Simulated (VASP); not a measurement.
These are LDA (Ceperley-Alder, Perdew-Zunger), VASP's LDA PAW potentials (set 64) (plane waves; VASP) values and carry that method's errors.

A VASP calculation is set up with these files.

INCAR:
```
SYSTEM=Cs2O
PREC=Accurate; ENCUT=520; LREAL=F
LASPH=T
EDIFF=1E-7; NELM=100; ALGO=Normal
LMAXMIX=4
ISMEAR=-5
ISIF=2
LWAVE=F; LCHARG=T; LORBIT=11
NEDOS=601
LEFG=T
```

### POSCAR
```
Cs2O
12.9059080
  0.1559508130   0.0900382433   0.5000000032
 -0.1559508130   0.0900382433   0.5000000032
  0.0000000000  -0.1800764867   0.5000000032
Cs O
2 1
Cart
 -0.0000000000  -0.0000000000   0.3827184661
 -0.0000000000  -0.0000000000   1.1172815436
  0.0000000000   0.0000000000   0.0000000000
```

File KPOINTS:
```
Automatic
0
Gamma
 7 7 7
```

POTCAR, in this order: Cs_sv O (LDA.64 set). Program: vasp_std.

What VASP printed:

### OUTCAR
```
 ion  position               nearest neighbor table
   1  0.255  0.255  0.255-
   2  0.745  0.745  0.745-
   3  0.000  0.000  0.000-
  LATTYP: Found a trigonal (rhomboedric) cell.
 ALAT       =     6.8587044667
 COS(alpha) =     0.8277741917
 Subroutine PRICEL returns:
 Original cell was already a primitive cell.
 Subroutine GETGRP returns: Found 12 space group operations
The static configuration has the point symmetry D_3d.
The dynamic configuration has the point symmetry D_3d.
 Subroutine INISYM returns: Found 12 space group operations
 Subroutine IBZKPT returns following result:
 Found     44 irreducible k-points:

 Following reciprocal coordinates:
            Coordinates               Weight
  0.000000  0.000000  0.000000      1.000000
  0.142857 -0.000000  0.000000      6.000000
  0.285714  0.000000  0.000000      6.000000
  0.428571  0.000000  0.000000      6.000000
  0.142857  0.142857  0.000000      6.000000
  0.285714  0.142857  0.000000     12.000000
  0.428571  0.142857  0.000000     12.000000
 -0.428571  0.142857  0.000000     12.000000
 -0.285714  0.142857 -0.000000     12.000000
 -0.142857  0.142857  0.000000      6.000000
  0.285714  0.285714  0.000000      6.000000
  0.428571  0.285714  0.000000     12.000000
 -0.428571  0.285714  0.000000     12.000000
 -0.285714  0.285714  0.000000      6.000000
  0.428571  0.428571  0.000000      6.000000
 -0.428571  0.428571  0.000000      6.000000
  0.142857  0.142857  0.142857      2.000000
  0.285714  0.142857  0.142857      6.000000
  0.428571  0.142857  0.142857      6.000000
 -0.428571  0.142857  0.142857      6.000000
 -0.285714  0.142857  0.142857      6.000000
 -0.142857  0.142857  0.142857      6.000000
...
```

File OSZICAR:
```
       N       E                     dE             d eps       ncg     rms          rms(c)
DAV:   1     0.152885029316E+03    0.15289E+03   -0.10579E+04  1408   0.129E+03
DAV:   2    -0.717125480412E+01   -0.16006E+03   -0.15793E+03  1960   0.226E+02
DAV:   3    -0.166706612265E+02   -0.94994E+01   -0.94943E+01  1504   0.674E+01
DAV:   4    -0.167458357769E+02   -0.75175E-01   -0.75165E-01  1984   0.652E+00
DAV:   5    -0.167462360149E+02   -0.40024E-03   -0.40024E-03  1640   0.452E-01    0.110E+01
DAV:   6    -0.113273342373E+02    0.54189E+01   -0.34814E+01  1760   0.483E+01    0.467E+00
DAV:   7    -0.113757571407E+02   -0.48423E-01   -0.44809E+00  1672   0.130E+01    0.297E+00
DAV:   8    -0.112801844458E+02    0.95573E-01   -0.24963E+00  1416   0.920E+00    0.279E+00
DAV:   9    -0.111534991163E+02    0.12669E+00   -0.12364E+00  1440   0.466E+00    0.389E-01
DAV:  10    -0.111627639830E+02   -0.92649E-02   -0.26561E-01  1672   0.214E+00    0.708E-01
DAV:  11    -0.111517416376E+02    0.11022E-01   -0.17512E-01  1504   0.152E+00    0.258E-01
DAV:  12    -0.111510814107E+02    0.66023E-03   -0.50648E-03  1744   0.390E-01    0.183E-01
DAV:  13    -0.111505394849E+02    0.54193E-03   -0.92242E-03  1488   0.351E-01    0.520E-02
DAV:  14    -0.111504805781E+02    0.58907E-04   -0.13295E-03  1688   0.156E-01    0.165E-02
DAV:  15    -0.111504712174E+02    0.93608E-05   -0.14661E-04  1768   0.493E-02    0.521E-03
DAV:  16    -0.111504723594E+02   -0.11420E-05   -0.63045E-06  1832   0.144E-02    0.790E-03
DAV:  17    -0.111504704485E+02    0.19109E-05   -0.16077E-05  1584   0.147E-02    0.113E-03
DAV:  18    -0.111504704683E+02   -0.19799E-07   -0.56590E-07  1752   0.430E-03
   1 F= -.11150470E+02 E0= -.11150470E+02  d E =0.000000E+00
```

### OUTCAR
```
------------------------ aborting loop because EDIFF is reached ----------------------------------------
  FORCE on cell =-STRESS in cart. coord.  units (eV):
  Direction    XX          YY          ZZ          XY          YZ          ZX
  --------------------------------------------------------------------------------------
  Total        0.0050794      0.0050794      0.0191490      0.0000000     -0.0000000      0.0000000
  in kB        0.0898722      0.0898722      0.3388086      0.0000000     -0.0000000      0.0000000
  external PRESSURE =       0.1728510 kB  Pullay stress =       0.0000000 kB
  volume of cell :       90.55
      direct lattice vectors                 reciprocal lattice vectors
     2.012686845  1.162025285  6.452954041     0.248424141  0.143427745  0.051655929
    -2.012686845  1.162025285  6.452954041    -0.248424141  0.143427745  0.051655929
     0.000000000 -2.324050570  6.452954041     0.000000000 -0.286855491  0.051655929
  FREE ENERGIE OF THE ION-ELECTRON SYSTEM (eV)
  ---------------------------------------------------
  free  energy   TOTEN  =       -11.1504704683 eV

  energy  without entropy=      -11.1504704683  energy(sigma->0) =      -11.15047047

 total charge

# of ion       s       p       d       tot
------------------------------------------
    1        1.838   4.613   0.117   6.569
    2        1.838   4.613   0.117   6.569
    3        1.555   3.335   0.000   4.890
--------------------------------------------------
tot          5.231  12.562   0.234  18.027

 Electric field gradients after diagonalization (V/A^2)
 (convention: |V_zz| > |V_xx| > |V_yy|)
----------------------------------------------------------------------
 ion       V_xx      V_yy      V_zz     asymmetry (V_yy - V_xx)/ V_zz
----------------------------------------------------------------------
   1     -23.687   -23.687    47.373       0.000
   2     -23.687   -23.687    47.373       0.000
   3       0.066     0.066    -0.132       0.000
```
(Selected blocks of OUTCAR.)

The structure comes from a computed database's Cs2O entry (R-3m); how it stands against other phases isn't given here. It was relaxed first, which changed the volume by -11 %.
